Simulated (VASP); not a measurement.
Input:

```xyz
1
Lattice="0.0000 1.8806 1.9433 1.9066 0.0000 1.9433 1.9066 1.8806 0.0000" Properties=species:S:1:pos:R:3 pbc="T T T"
Rh     0.0000     0.0000     0.0000
```

The numbers are results of PBE GGA, VASP's PBE PAW potentials (set 64) (plane waves; VASP), not measurements. Run with 400 eV cut-off, 15×15×15 Γ-centred mesh, first-order Methfessel-Paxton smearing of 0.10 eV, potentials Rh_pv.

**Question.** Predict the energy per atom (σ→0), band gap (on the k-mesh) with the smallest direct gap where there is one.

**Answer.** 
```yaml
band gap (on the k-mesh): none (metal, semimetal or under 0.01 eV)
energy per atom (σ→0): -7.250 eV/atom
```

The absolute energy has meaning only against runs of the same code, potentials and settings.

The compound is Rh in the fcc structure. The cell was not relaxed at this level, and the lattice is strained from cubic to face-centred orthorhombic (Fmmm).
